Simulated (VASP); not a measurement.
Set up this calculation in VASP 6.6.1, as the native input.

| Quantity | Value |
| --- | --- |
| Task | single point |
| Functional | PBE |
| Potentials or basis | VASP PAW PBE potentials, release 64 (Zn, F) |
| Cutoff | 520 eV |
| k mesh | 2 × 2 × 2 |
| Occupations | fermi-dirac, width 0.1 eV |
| Spin | no spin polarisation |
| Dipole correction | no |
| Further INCAR settings | ALGO = Normal; EDIFF = 1e-06; NBANDS = 88 |

The structure of Zn12F (a cell with a defect) lies in POSCAR:

```
Zn12F
1.0
    5.3200000000      0.0000000000      0.0000000000
   -3.9900000000      6.9108830000      0.0000000000
    0.0000000000      0.0000000000      4.9369600000
Zn F
12 1
Direct
   -0.0152408267      0.0011575945     -0.0842218693
    0.2941982582      0.1785300084      0.5692166840
   -0.0795618989      0.2957219794     -0.1505379829
    0.2775326259      0.6294419975      0.6045218110
   -0.0150930893      0.6647630990      0.0185336725
   -0.0011386844      0.8025168419      0.4574069873
    0.3831195296     -0.0339609280      0.0166499222
    0.8357237430      0.2958522088      0.3601811641
    0.4759440798      0.3203063921      0.0366824929
    0.6637767297      0.5276170932      0.6633434340
    0.5250939555      0.7047869281      0.0238405821
    0.6828181847      0.9486197350      0.4863924358
    0.2378869384      0.4367314567      0.2304454563
```

One way to write it, as run:

INCAR

```
SYSTEM = Zn12F
PREC = Accurate
ENCUT = 520
EDIFF = 1E-6
ISMEAR = -1
SIGMA = 0.1
LREAL = .FALSE.
LASPH = .TRUE.
NELM = 100
ALGO = Normal
ISIF = 2
LWAVE = .FALSE.
LCHARG = .FALSE.
GGA = PE
NBANDS = 88
```

KPOINTS

```
regular mesh
0
G
  2 2 2
  0 0 0
```

Potentials or basis: VASP PAW PBE potentials, release 64 (Zn, F).

The run is started by

```console
$ cat potpaw_PBE.64/Zn/POTCAR potpaw_PBE.64/F/POTCAR > POTCAR
$ mpirun -np 1 vasp_std > vasp.out
```

Results of the run:

```
Pressure               : 14.8 GPa
Largest force          : 2.517 eV/Å
Band gap on the k mesh : zero (an odd number of electrons rules out a gap without spin polarisation)
```

Caveat: the k points lie up to 0.64 Å⁻¹ apart, too coarse for converged energies and pressures of a metal; an odd number of electrons without spin polarisation forces a metal; a magnetic or distorted state may lie lower.

It took 79 s on 1 thread of Intel(R) Xeon(R) 6975P-C (Granite Rapids) (shared host), peak memory 0.32 GiB.
